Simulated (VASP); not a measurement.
Method: PBEsol GGA with spin-orbit coupling, VASP's PBE PAW potentials (set 64) (plane waves; VASP).

VASP ran on this input.

### POSCAR
```
Na3SbSe4
6.4873180
 -0.5773503010   0.5773503010   0.5773503010
  0.5773503010  -0.5773503010   0.5773503010
  0.5773503010   0.5773503010  -0.5773503010
Na Sb Se
3 1 4
direct
  0.5000000000   0.0000000000   0.5000000000
  0.0000000000   0.5000000000   0.5000000000
  0.5000000000   0.5000000000   0.0000000000
  0.0000000000   0.0000000000   0.0000000000
  0.0000000000   0.0000000000   0.3841800000
  0.0000000000   0.3841800000   0.0000000000
  0.6158200000   0.6158200000   0.6158200000
  0.3841800000   0.0000000000   0.0000000000
```

**INCAR**
```
# general
SYSTEM        = Na3SbSe4
PREC          = Accurate
ENCUT         = 300
LREAL         = .FALSE.
LASPH         = .TRUE.

# electronic loop
EDIFF         = 1E-6
NELM          = 100
ALGO          = Normal
LMAXMIX       = 4

# smearing
ISMEAR        = 0
SIGMA         = 0.01

# functional
GGA           = PS
GGA_COMPAT    = .FALSE.

# spin
MAGMOM        = 0.0 0.0 0.0 0.0 0.0 0.0 0.0 0.0 0.0 0.0 0.0 0.0 0.0 0.0 0.0 0.0 0.0 0.0 0.0 0.0 0.0 0.0 0.0 0.0
LSORBIT       = .TRUE.
LNONCOLLINEAR = .TRUE.

# ions
ISIF          = 2

# output
LWAVE         = .FALSE.
LCHARG        = .FALSE.
LORBIT        = 11
```

KPOINTS:
```
Automatic mesh
0
Gamma
4 4 4
0 0 0
```

POTCAR, in this order: Na_pv Sb Se (PBE.64 set). Program: vasp_ncl.

Output of the run:

OUTCAR:
```
 ion  position               nearest neighbor table
   1  0.500  0.000  0.500-
   2  0.000  0.500  0.500-
   3  0.500  0.500  0.000-
   4  0.000  0.000  0.000-   5 2.49   6 2.49   7 2.49   8 2.49
   5  0.000  0.000  0.384-   4 2.49
   6  0.000  0.384  0.000-   4 2.49
   7  0.616  0.616  0.616-   4 2.49
   8  0.384  0.000  0.000-   4 2.49
  LATTYP: Found a body centered cubic cell.
 ALAT       =     7.4909100000
 Subroutine PRICEL returns:
 Original cell was already a primitive cell.
 Subroutine GETGRP returns: Found 24 space group operations
The static configuration has the point symmetry T_d .
The dynamic configuration has the point symmetry T_d .
The overall configuration has the point symmetry T_d .
 Subroutine INISYM returns: Found 24 space group operations
 Subroutine IBZKPT returns following result:
 Found     10 irreducible k-points:

 Following reciprocal coordinates:
            Coordinates               Weight
  0.000000  0.000000  0.000000      1.000000
  0.250000  0.000000  0.000000     12.000000
  0.500000  0.000000  0.000000      6.000000
  0.250000  0.250000  0.000000     12.000000
 -0.250000 -0.250000  0.000000     12.000000
  0.250000  0.250000  0.250000      1.000000
 -0.250000 -0.250000 -0.250000      1.000000
 -0.250000  0.250000  0.250000      6.000000
  0.500000  0.500000  0.250000     12.000000
  0.500000  0.500000  0.500000      1.000000
   k-points           NKPTS =     10   k-points in BZ     NKDIM =     10   number of bands    NBANDS=     60
   number of dos      NEDOS =    301   number of ions     NIONS =      8
   total plane-waves  NPLWV =  64000
   dimension x,y,z NGX =    40 NGY =   40 NGZ =   40
   dimension x,y,z NGXF=    80 NGYF=   80 NGZF=   80
   ions per type =               3   1   4
   PREC   = accura    normal or accurate (medium, high low for compatibility)
...
```

OSZICAR:
```
       N       E                     dE             d eps       ncg     rms          rms(c)
DAV:   1     0.356206756119E+03    0.35621E+03   -0.16987E+04  1360   0.106E+03
DAV:   2     0.883373797673E+01   -0.34737E+03   -0.33765E+03  1412   0.312E+02
DAV:   3    -0.294509332309E+02   -0.38285E+02   -0.37935E+02  1424   0.117E+02
DAV:   4    -0.309577497600E+02   -0.15068E+01   -0.14968E+01  1340   0.241E+01
DAV:   5    -0.310138261368E+02   -0.56076E-01   -0.56020E-01  1516   0.432E+00    0.737E+00
DAV:   6    -0.300396915057E+02    0.97413E+00   -0.15640E+00  1328   0.537E+00    0.500E+00
DAV:   7    -0.299327755757E+02    0.10692E+00   -0.62203E-01  1444   0.326E+00    0.173E+00
DAV:   8    -0.299244776944E+02    0.82979E-02   -0.25604E-02  1380   0.883E-01    0.101E+00
DAV:   9    -0.299238666215E+02    0.61107E-03   -0.61075E-03  1472   0.365E-01    0.344E-01
DAV:  10    -0.299240542910E+02   -0.18767E-03   -0.14448E-03  1372   0.236E-01    0.102E-01
DAV:  11    -0.299241035575E+02   -0.49267E-04   -0.19547E-04  1312   0.774E-02    0.436E-02
DAV:  12    -0.299241305832E+02   -0.27026E-04   -0.57467E-05  1288   0.456E-02    0.175E-02
DAV:  13    -0.299241298292E+02    0.75396E-06   -0.35925E-06  1288   0.118E-02
   1 F= -.29924130E+02 E0= -.29924130E+02  d E =-.555345E-19  mag=     0.0000     0.0000     0.0000
```

### OUTCAR
```
------------------------ aborting loop because EDIFF is reached ----------------------------------------
  FORCE on cell =-STRESS in cart. coord.  units (eV):
  Direction    XX          YY          ZZ          XY          YZ          ZX
  --------------------------------------------------------------------------------------
  Total       -0.2654773     -0.2654773     -0.2654773      0.0000000      0.0000000     -0.0000000
  in kB       -2.0237845     -2.0237845     -2.0237845      0.0000000      0.0000000     -0.0000000
  external PRESSURE =      -2.0237845 kB  Pullay stress =       0.0000000 kB
  volume of cell :      210.17
      direct lattice vectors                 reciprocal lattice vectors
    -3.745455000  3.745455000  3.745455000     0.000000000  0.133495129  0.133495129
     3.745455000 -3.745455000  3.745455000     0.133495129  0.000000000  0.133495129
     3.745455000  3.745455000 -3.745455000     0.133495129  0.133495129  0.000000000
 POSITION                                       TOTAL-FORCE (eV/Angst)
 -----------------------------------------------------------------------------------
      0.00000      3.74546      0.00000         0.000000     -0.000000     -0.000000
      3.74546      0.00000      0.00000         0.000000     -0.000000     -0.000000
      0.00000      0.00000      3.74546         0.000000     -0.000000     -0.000000
      0.00000      0.00000      0.00000         0.000000     -0.000000      0.000000
      1.43893      1.43893     -1.43893         0.109226      0.109226     -0.109226
      1.43893     -1.43893      1.43893         0.109226     -0.109226      0.109226
      2.30653      2.30653      2.30653        -0.109226     -0.109226     -0.109226
     -1.43893      1.43893      1.43893        -0.109226      0.109226      0.109226
 -----------------------------------------------------------------------------------
    total drift:                                0.000009      0.000009      0.000009
  FREE ENERGIE OF THE ION-ELECTRON SYSTEM (eV)
  ---------------------------------------------------
  free  energy   TOTEN  =       -29.9241298292 eV

  energy  without entropy=      -29.9241298292  energy(sigma->0) =      -29.92412983

 total charge

# of ion       s       p       d       tot
------------------------------------------
    1        0.044   5.973   0.000   6.017
    2        0.044   5.973   0.000   6.017
    3        0.044   5.973   0.000   6.017
    4        1.103   1.174   0.114   2.391
    5        1.472   2.336   0.020   3.827
    6        1.472   2.336   0.020   3.827
    7        1.472   2.336   0.020   3.827
    8        1.472   2.336   0.020   3.827
--------------------------------------------------
tot          7.125  28.435   0.193  35.753

 magnetization (x)

# of ion       s       p       d       tot
------------------------------------------
    1        0.000   0.000   0.000   0.000
    2        0.000  -0.000   0.000   0.000
    3        0.000   0.000   0.000   0.000
    4       -0.000  -0.000  -0.000  -0.000
    5        0.000  -0.000  -0.000  -0.000
    6       -0.000   0.000   0.000   0.000
    7        0.000   0.000  -0.000   0.000
    8       -0.000   0.000   0.000   0.000
--------------------------------------------------
tot          0.000   0.000   0.000   0.000

 magnetization (y)

# of ion       s       p       d       tot
------------------------------------------
    1       -0.000   0.000   0.000  -0.000
    2        0.000   0.000   0.000   0.000
    3       -0.000  -0.000   0.000  -0.000
    4        0.000   0.000   0.000   0.000
    5        0.000   0.000   0.000   0.000
    6        0.000  -0.000  -0.000  -0.000
    7       -0.000  -0.000   0.000  -0.000
    8        0.000   0.000  -0.000   0.000
--------------------------------------------------
tot          0.000   0.000  -0.000   0.000

 magnetization (z)

# of ion       s       p       d       tot
------------------------------------------
    1       -0.000  -0.000   0.000  -0.000
    2       -0.000  -0.000   0.000  -0.000
    3        0.000   0.000   0.000   0.000
    4       -0.000   0.000   0.000  -0.000
    5        0.000  -0.000   0.000  -0.000
    6        0.000   0.000  -0.000  -0.000
    7        0.000   0.000  -0.000  -0.000
    8       -0.000  -0.000   0.000  -0.000
--------------------------------------------------
tot         -0.000  -0.000   0.000  -0.000

 Ion:    1  E_soc:     -0.0007347

 Ion:    2  E_soc:     -0.0007347

 Ion:    3  E_soc:     -0.0007347

 Ion:    4  E_soc:     -0.1114553

 Ion:    5  E_soc:     -0.0451256

 Ion:    6  E_soc:     -0.0451256

 Ion:    7  E_soc:     -0.0451256

 Ion:    8  E_soc:     -0.0451256
```
(Selected blocks of OUTCAR.)

At this cut-off the stress carries a Pulay error, which pulls relaxed volumes low.

The structure comes from a computed database's Na3SbSe4 entry (I-43m); how it stands against other phases isn't given here. The cell was not relaxed at this level. The run is one of a series of settings (GGA_COMPAT = .FALSE., LNONCOLLINEAR = .TRUE., LSORBIT = .TRUE., MAGMOM = 0.0 0.0 0.0 0.0 0.0 0.0 0.0 0.0 0.0 0.0 0.0 0.0 0.0 0.0 0.0 0.0 0.0 0.0 0.0 0.0 0.0 0.0 0.0 0.0, program vasp_ncl against the base run), some of them coarse on purpose.
